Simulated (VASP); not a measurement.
Method: PBE GGA, VASP's PBE PAW potentials (set 64) (plane waves; VASP).

The input files of a VASP run:

**INCAR**
```
SYSTEM=CdTe
PREC=Accurate; ENCUT=400; LREAL=.FALSE.
LASPH=.TRUE.
EDIFF=1E-8; NELM=100; ALGO=Normal
LMAXMIX=4
ISMEAR=0; SIGMA=0.05
GGA=PE
IBRION=1; NSW=30; ISIF=2
EDIFFG=-0.001
LWAVE=.FALSE.; LCHARG=.FALSE.
```

**POSCAR**
```
CdTe
1
    0.0000000000     3.3475761934     3.3475761934
    3.3475761934     0.0000000000     3.3475761934
    3.3475761934     3.3475761934     0.0000000000
Cd Te
1 1
Direct
  1.0000000000   1.0000000000   1.0000000000
  0.2500000000   0.2500000000   0.2500000000
```

**KPOINTS**
```
Automatic
0
gamma
 6 6 6
0 0 0
```

POTCAR, in this order: Cd Te (PBE.64 set). Program: vasp_std.

The run wrote:

### OSZICAR
```
       N       E                     dE             d eps       ncg     rms          rms(c)
DAV:   1     0.905610124465E+02    0.90561E+02   -0.70978E+03   416   0.951E+02
DAV:   2    -0.143213648080E+01   -0.91993E+02   -0.88212E+02   499   0.253E+02
DAV:   3    -0.500587855087E+01   -0.35737E+01   -0.35692E+01   481   0.542E+01
DAV:   4    -0.503968449354E+01   -0.33806E-01   -0.33804E-01   589   0.459E+00
DAV:   5    -0.503976999286E+01   -0.85499E-04   -0.85499E-04   501   0.218E-01    0.480E+00
DAV:   6    -0.481152892138E+01    0.22824E+00   -0.47314E-01   466   0.832E+00    0.400E+00
DAV:   7    -0.479619716657E+01    0.15332E-01   -0.11300E-01   461   0.239E+00    0.161E+00
DAV:   8    -0.479702680157E+01   -0.82964E-03   -0.94805E-03   441   0.132E+00    0.455E-01
DAV:   9    -0.479738128106E+01   -0.35448E-03   -0.10356E-03   496   0.350E-01    0.923E-02
DAV:  10    -0.479745034272E+01   -0.69062E-04   -0.12181E-04   441   0.116E-01    0.497E-02
DAV:  11    -0.479749765639E+01   -0.47314E-04   -0.84756E-05   439   0.601E-02    0.320E-02
DAV:  12    -0.479749665912E+01    0.99728E-06   -0.31985E-06   507   0.149E-02    0.176E-02
DAV:  13    -0.479749662659E+01    0.32527E-07   -0.81270E-07   431   0.478E-03    0.101E-02
DAV:  14    -0.479749672886E+01   -0.10226E-06   -0.66684E-07   474   0.508E-03    0.489E-03
DAV:  15    -0.479749678069E+01   -0.51838E-07   -0.38902E-08   456   0.178E-03    0.260E-03
DAV:  16    -0.479749690264E+01   -0.12194E-06   -0.20886E-08   453   0.779E-04    0.320E-04
DAV:  17    -0.479749689147E+01    0.11164E-07   -0.73905E-10   228   0.291E-04    0.121E-04
DAV:  18    -0.479749688830E+01    0.31737E-08   -0.96971E-11   238   0.970E-05
   1 F= -.47974969E+01 E0= -.47974969E+01  d E =-.479750E+01
```

OUTCAR:
```
------------------------ aborting loop because EDIFF is reached ----------------------------------------
  FORCE on cell =-STRESS in cart. coord.  units (eV):
  Direction    XX          YY          ZZ          XY          YZ          ZX
  --------------------------------------------------------------------------------------
  Total       -0.6093157     -0.6093157     -0.6093157      0.0000000      0.0000000     -0.0000000
  in kB      -13.0116250    -13.0116250    -13.0116250      0.0000000      0.0000000     -0.0000000
  external PRESSURE =     -13.0116250 kB  Pullay stress =       0.0000000 kB
  volume of cell :       75.03
      direct lattice vectors                 reciprocal lattice vectors
     0.000000000  3.347576193  3.347576193    -0.149361798  0.149361798  0.149361798
     3.347576193  0.000000000  3.347576193     0.149361798 -0.149361798  0.149361798
     3.347576193  3.347576193  0.000000000     0.149361798  0.149361798 -0.149361798
  FREE ENERGIE OF THE ION-ELECTRON SYSTEM (eV)
  ---------------------------------------------------
  free  energy   TOTEN  =        -4.7974968883 eV

  energy  without entropy=       -4.7974968883  energy(sigma->0) =       -4.79749689

 reached required accuracy - stopping structural energy minimisation
```
(Selected blocks of OUTCAR.)

The compound is CdTe in the zinc blende structure. This cell is one point of a volume scan, at 1.04 of the reference volume. The start is the result of an earlier pass.
